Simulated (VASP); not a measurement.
# BH₂F: screened Coulomb integrals of an active space by constrained RPA

BH₂F, molecule in box, 4 atoms in the cell. PBE, constrained RPA for the effective Coulomb interaction; PAW potentials B_GW, F_GW, H_GW (PBE set).

Target states: HOMO-1 to LUMO+1; Empty bands asked for: 150; Cutoff of the response function (eV): 100.

## Input

INCAR.step1:
```
ALGO     = Normal         # electronic algorithm
EDIFF    = 1E-7           # SCF threshold, eV
ENCUT    = 420            # plane-wave cutoff, eV
GGA      = PE             # functional
ISMEAR   = -1             # smearing method
LASPH    = True           # aspherical terms in the spheres
LCHARG   = False          # write CHGCAR
LWAVE    = True           # write WAVECAR
NELM     = 150            # most SCF steps
PREC     = Accurate       # precision mode
SIGMA    = 0.02           # smearing width, eV
```

INCAR.step2, as INCAR.step1 but for:
```
- ALGO = Normal
- NELM = 150
+ ALGO = Exact
+ LOPTICS = True
+ NBANDS = 156
+ NELM = 1
```

INCAR.step3:
```
ENCUT = 420 ; PREC = Accurate
ISMEAR = -1 ; SIGMA = 0.02
LASPH = True ; GGA = PE
ALGO = CRPA ; NBANDS = 156
ENCUTGW = 100 ; PRECFOCK = Fast
LOCALIZED_BASIS = BLOCH ; LWAVE = False
LCHARG = False ; NCRPA_BANDS = 5 6 7 8
NTARGET_STATES = 5 6 7 8
```

KPOINTS:
```
k-points
0
Gamma
  1 1 1
```

POSCAR:
```
BH2F
1.0
    7.5700000000      0.0000000000      0.0000000000
    0.0000000000      7.0400000000      0.0000000000
    0.0000000000      0.0000000000      6.9800000000
B F H
1 1 2
Direct
    0.4931770200      0.4823508600      0.5081733500
    0.6369682900      0.4407741600      0.6056948400
    0.3630317100      0.3907173300      0.5392621800
    0.5013011900      0.6092826700      0.3943051600
```

Commands (each step's output is kept before the next begins):
```
cat potpaw_PBE.64/B_GW/POTCAR potpaw_PBE.64/F_GW/POTCAR potpaw_PBE.64/H_GW/POTCAR > POTCAR
cp INCAR.step1 INCAR
mpirun -np 4 vasp_std > vasp.out
cp INCAR.step2 INCAR
mpirun -np 4 vasp_std > vasp.out
cp INCAR.step3 INCAR
mpirun -np 4 vasp_std > vasp.out
```

## Result

- Screened Coulomb integral, mean over all pairs of target states (eV): 7.59
- Bare Coulomb integral, mean over all pairs (eV): 8.80
- Screened exchange between different states, mean (eV): 0.48
- Bare exchange between different states, mean (eV): 0.70

Target levels:

| State | Energy (eV) | Occupation |
|---|---|---|
| 1 | -10.48 | 1.00 |
| 2 | -7.27 | 1.00 |
| 3 | -1.73 | 0.00 |
| 4 | -0.34 | 0.00 |

Screened density-density integrals (eV):

| State | 1 | 2 | 3 | 4 |
|---|---|---|---|---|
| 1 | 10.23 | 9.75 | 8.89 | 5.39 |
| 2 | 9.75 | 10.04 | 8.57 | 5.37 |
| 3 | 8.89 | 8.57 | 9.26 | 5.36 |
| 4 | 5.39 | 5.37 | 5.36 | 5.31 |

Screened exchange integrals (eV):

| State | 1 | 2 | 3 | 4 |
|---|---|---|---|---|
| 1 | 10.23 | 1.68 | 0.66 | 0.15 |
| 2 | 1.68 | 10.04 | 0.27 | 0.06 |
| 3 | 0.66 | 0.27 | 9.26 | 0.10 |
| 4 | 0.15 | 0.06 | 0.10 | 5.31 |

Bare density-density integrals (eV):

| State | 1 | 2 | 3 | 4 |
|---|---|---|---|---|
| 1 | 12.44 | 11.68 | 10.64 | 5.83 |
| 2 | 11.68 | 12.03 | 10.00 | 5.79 |
| 3 | 10.64 | 10.00 | 11.14 | 5.79 |
| 4 | 5.83 | 5.79 | 5.79 | 5.70 |

Limits: the cutoff lies under the usual one of these potentials, so the numbers hold a basis-set error; state 4 reaches far out, so the box's size bears on the integrals with it; the molecule sits in a small periodic box, and no larger one was tried.

VASP 6.6.1 took 249 s on 4 cores (AMD EPYC 9R14 (Zen 4)), a shared host.
